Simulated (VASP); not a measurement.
NbMoN (an interface model): relaxation of the atoms with PBEsol

Crystal: NbMoN (an interface model).

```
Nb N Mo
1.0
     3.09536    0.00000    0.00000
     0.00000    3.09536    0.00000
     0.00000    0.00000   25.50933
Nb N Mo
4 4 4
Direct
  0.00000 0.00000 0.23521
  0.50000 0.50000 0.32101
  0.00000 0.00000 0.40681
  0.50000 0.50000 0.49261
  0.50000 0.50000 0.23521
  0.00000 0.00000 0.32101
  0.50000 0.50000 0.40681
  0.00000 0.00000 0.49261
  0.00000 0.00000 0.57886
  0.50000 0.50000 0.64083
  0.00000 0.00000 0.70281
  0.50000 0.50000 0.76479
```

The cell was built by a generator and needn't be a form met in nature.

* Program: VASP 6.6.1
* Task: relaxation of the atoms
* Functional: PBEsol
* Potentials or basis: VASP PAW PBE potentials, release 64 (Nb_sv, N, Mo_sv)
* Cutoff: 520 eV
* k mesh: 11 × 11 × 1
* Occupations: methfessel-paxton, width 0.1 eV
* Spin: no spin polarisation
* Dipole correction: yes
* Atoms held fixed (from 0): [0, 4]
* Further INCAR settings: ALGO = Fast; EDIFF = 1e-06; IBRION = 2; EDIFFG = -0.02; NSW = 90

```json
{
  "Energy gained by relaxing": "62.1 meV/atom",
  "Ionic steps": "27",
  "Band gap on the k mesh": "none (metal or under the smearing width)"
}
```

Step by step:
| step | energy change (eV) | largest force (eV/Å) | pressure (GPa) |
| --- | --- | --- | --- |
| 1 | 0.0000 | 2.4792 | -5.93 |
| 2 | -0.3641 | 2.1259 | -5.30 |
| 3 | -0.3797 | 2.0137 | -5.04 |
| 4 | -0.5185 | 1.5865 | -4.94 |
| 5 | -0.5784 | 1.3415 | -4.13 |
| 6 | -0.6407 | 1.2509 | -4.62 |
| 7 | -0.6422 | 1.2415 | -4.58 |
| 8 | -0.6840 | 1.1953 | -4.65 |
| 9 | -0.6847 | 1.1808 | -4.65 |
| 10 | -0.7054 | 1.2562 | -4.37 |
| 11 | -0.7105 | 1.3152 | -4.11 |
| 12 | -0.7192 | 1.3680 | -3.82 |
| 13 | -0.7192 | 1.3671 | -3.83 |
| 14 | -0.7239 | 1.3762 | -3.77 |
| 15 | -0.7244 | 1.3801 | -3.75 |
| 16 | -0.7286 | 1.3622 | -3.57 |
| 17 | -0.7307 | 1.3376 | -3.33 |
| 18 | -0.7332 | 1.3192 | -3.23 |
| 19 | -0.7388 | 1.2654 | -2.94 |
| 20 | -0.7415 | 1.1553 | -2.35 |
| 21 | -0.7419 | 1.1872 | -2.51 |
| 22 | -0.7440 | 1.1597 | -2.43 |
| 23 | -0.7440 | 1.1604 | -2.44 |
| 24 | -0.7447 | 1.1688 | -2.45 |
| 25 | -0.7448 | 1.1714 | -2.46 |
| 26 | -0.7448 | 1.1711 | -2.45 |
| 27 | -0.7449 | 1.1659 | -2.45 |

Final structure:
```xyz
12
Lattice="3.0954 0.0000 0.0000 0.0000 3.0954 0.0000 0.0000 0.0000 25.5093" Properties=species:S:1:pos:R:3 pbc="T T T"
Nb    0.0000    0.0000    6.0000
Nb    1.5477    1.5477    8.2413
Nb    0.0000    0.0000   10.2796
Nb    1.5477    1.5477   12.7198
N     1.5477    1.5477    6.0000
N     0.0000    0.0000    8.0545
N     1.5477    1.5477   10.4909
N     0.0000    0.0000   12.4732
Mo    0.0000    0.0000   14.5804
Mo    1.5477    1.5477   16.0989
Mo    0.0000    0.0000   17.7323
Mo    1.5477    1.5477   19.1232
```

Levels at points of the mesh, in eV from the Fermi level:
| k point | band 60 | band 61 | band 62 | band 63 | band 64 | band 65 | band 66 | band 67 | band 68 | band 69 |
| --- | --- | --- | --- | --- | --- | --- | --- | --- | --- | --- |
| (0.00, 0.00, 0.00) | -1.36 | -0.96 | -0.96 | -0.84 | -0.67 | -0.46 | -0.46 | -0.14 | -0.01 | 0.03 |

Run time: 63 min on 4 MPI ranks on Intel(R) Xeon(R) Platinum 8559C (Emerald Rapids), on a shared host, peak memory 0.62 GiB a rank.

Caveat: the PAW data sets were made with another functional, which shifts forces and pressure a little.
